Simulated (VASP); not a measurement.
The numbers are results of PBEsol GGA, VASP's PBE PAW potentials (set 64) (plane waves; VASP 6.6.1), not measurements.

VASP input:

### POSCAR
```
HoSi2
1
    4.0511960559    -0.0000000000    -0.0000000000
   -2.0255980280     3.5084387703    -0.0000000000
   -0.0000000000     0.0000000000     3.8660691352
Si Ho
2 1
Direct
  0.3333330000   0.6666670000   0.5000000000
  0.6666670000   0.3333330000   0.5000000000
  1.0000000000   1.0000000000   0.0000000000
```

### INCAR
```
ALGO  =  Normal
EDIFF  =  1E-6
EDIFFG  =  -0.02
ENCUT  =  400
GGA  =  PS
IBRION  =  2
ISIF  =  3
ISMEAR  =  1
LASPH  =  T
LCHARG  =  F
LMAXMIX  =  6
LREAL  =  F
LWAVE  =  F
NELM  =  100
NSW  =  60
PREC  =  Accurate
SIGMA  =  0.1
SYSTEM  =  HoSi2
```

### KPOINTS
```
Automatic mesh
0
Gamma
8 8 7
0 0 0
```

POTCAR, in this order: Si Ho_3 (PBE.64 set). Program: vasp_std.

Output of the run:

**OSZICAR**
```
       N       E                     dE             d eps       ncg     rms          rms(c)
DAV:   1     0.385388422474E+02    0.38539E+02   -0.63128E+03  1212   0.101E+03
DAV:   2    -0.153098145036E+02   -0.53849E+02   -0.50058E+02  1544   0.306E+02
DAV:   3    -0.182219587981E+02   -0.29121E+01   -0.27642E+01  1536   0.507E+01
DAV:   4    -0.183301810887E+02   -0.10822E+00   -0.95131E-01  1544   0.538E+00
DAV:   5    -0.183382788984E+02   -0.80978E-02   -0.81782E-02  1352   0.775E-01    0.222E+01
DAV:   6    -0.182025935921E+02    0.13569E+00   -0.29863E-01  1744   0.523E+00    0.136E+01
DAV:   7    -0.181947877039E+02    0.78059E-02   -0.14742E-01  1700   0.444E+00    0.100E+00
DAV:   8    -0.181896423512E+02    0.51454E-02   -0.27075E-02  1660   0.136E+00    0.255E-01
DAV:   9    -0.181896720497E+02   -0.29699E-04   -0.93913E-04  1416   0.260E-01    0.104E-01
DAV:  10    -0.181896629261E+02    0.91236E-05   -0.62995E-05  1580   0.621E-02    0.417E-02
DAV:  11    -0.181896626048E+02    0.32137E-06   -0.36182E-06  1200   0.139E-02
   1 F= -.18189663E+02 E0= -.18189995E+02  d E =-.181897E+02
       N       E                     dE             d eps       ncg     rms          rms(c)
DAV:   1    -0.181946705648E+02   -0.50076E-02   -0.10708E-01  1268   0.316E+00    0.592E-01
DAV:   2    -0.181919403601E+02    0.27302E-02   -0.55630E-03  1468   0.873E-01    0.269E-01
DAV:   3    -0.181905048600E+02    0.14355E-02   -0.28835E-03  1576   0.720E-01    0.109E-01
DAV:   4    -0.181904929856E+02    0.11874E-04   -0.78938E-05  1304   0.899E-02    0.804E-02
DAV:   5    -0.181904912454E+02    0.17402E-05   -0.24691E-05  1444   0.364E-02    0.645E-03
DAV:   6    -0.181904914174E+02   -0.17197E-06   -0.10191E-06   812   0.155E-02
   2 F= -.18190491E+02 E0= -.18190868E+02  d E =-.828813E-03
       N       E                     dE             d eps       ncg     rms          rms(c)
DAV:   1    -0.181910137660E+02   -0.52252E-03   -0.91211E-03  1240   0.913E-01    0.175E-01
DAV:   2    -0.181907853380E+02    0.22843E-03   -0.48063E-04  1464   0.256E-01    0.794E-02
DAV:   3    -0.181906619772E+02    0.12336E-03   -0.24060E-04  1564   0.209E-01    0.320E-02
DAV:   4    -0.181906599963E+02    0.19809E-05   -0.68536E-06  1204   0.271E-02    0.234E-02
DAV:   5    -0.181906581832E+02    0.18131E-05   -0.17135E-06   872   0.109E-02    0.950E-04
DAV:   6    -0.181906581197E+02    0.63516E-07   -0.28875E-07   644   0.126E-02
   3 F= -.18190658E+02 E0= -.18191029E+02  d E =-.995515E-03
       N       E                     dE             d eps       ncg     rms          rms(c)
DAV:   1    -0.181908588387E+02   -0.20066E-03   -0.64025E-03  1248   0.694E-01    0.652E-02
DAV:   2    -0.181908054939E+02    0.53345E-04   -0.21913E-04  1572   0.154E-01    0.351E-02
DAV:   3    -0.181907771331E+02    0.28361E-04   -0.68108E-05  1620   0.761E-02    0.102E-02
DAV:   4    -0.181907758770E+02    0.12561E-05   -0.39118E-06  1300   0.166E-02    0.747E-03
DAV:   5    -0.181907753402E+02    0.53682E-06   -0.12102E-06   792   0.103E-02
   4 F= -.18190775E+02 E0= -.18191026E+02  d E =-.117220E-03
```

OUTCAR:
```
------------------------ aborting loop because EDIFF is reached ----------------------------------------
  FORCE on cell =-STRESS in cart. coord.  units (eV):
  Direction    XX          YY          ZZ          XY          YZ          ZX
  --------------------------------------------------------------------------------------
  Total        0.0143267      0.0143267     -0.0127209     -0.0000000      0.0000000      0.0000000
  in kB        0.4207775      0.4207775     -0.3736166     -0.0000000      0.0000000      0.0000000
  external PRESSURE =       0.1559794 kB  Pullay stress =       0.0000000 kB
  volume of cell :       54.55
      direct lattice vectors                 reciprocal lattice vectors
     4.047299649  0.000000000  0.000000000     0.247078321  0.142650732  0.000000000
    -2.023649825  3.505064383 -0.000000000    -0.000000000  0.285301464  0.000000000
    -0.000000000 -0.000000000  3.845406715    -0.000000000  0.000000000  0.260050516
 POSITION                                       TOTAL-FORCE (eV/Angst)
 -----------------------------------------------------------------------------------
     -0.00000      2.33671      1.92270        -0.000000      0.000000      0.000000
      2.02365      1.16835      1.92270         0.000000     -0.000000      0.000000
     -0.00000      0.00000      0.00000         0.000000     -0.000000      0.000000
 -----------------------------------------------------------------------------------
    total drift:                               -0.000000     -0.000000      0.000000
  FREE ENERGIE OF THE ION-ELECTRON SYSTEM (eV)
  ---------------------------------------------------
  free  energy   TOTEN  =       -18.1907753402 eV

  energy  without entropy=      -18.1915272438  energy(sigma->0) =      -18.19102597

 reached required accuracy - stopping structural energy minimisation
```
(Selected blocks of OUTCAR.)

### CONTCAR
```
HoSi2
   1.00000000000000
     4.0472996491374715    0.0000000000000558    0.0000000000000000
    -2.0236498246186394    3.5050643828569115   -0.0000000000000000
    -0.0000000000000000   -0.0000000000000000    3.8454067151610043
  Si              Ho
     2     1
Direct
     0.3333330000000032    0.6666669999999968    0.5000000000000000
     0.6666669999999968    0.3333330000000032    0.5000000000000000
     0.0000000000000000    0.0000000000000000    0.0000000000000000
```

The 4f electrons are frozen in the core of the lanthanide potential, so 4f levels and their magnetism are missing.

The structure comes from a measured HoSi2 entry (P6/mmm) of the Crystallography Open Database, whose conditions weren't checked. The entry's cell has a = 3.816 Å and c = 4.107 Å, far from the relaxed a = 4.047 Å and c = 3.845 Å. Real hexagonal holmium disilicide has vacancies on the silicon sites, while here they are all filled, so this cell is an idealised one and its lattice constants shouldn't be taken for the real material's. Symmetry was kept, so distortions that lower it aren't found. The start is the result of an earlier pass. The electron count is odd and the run is not spin-polarised, which forces a metal.
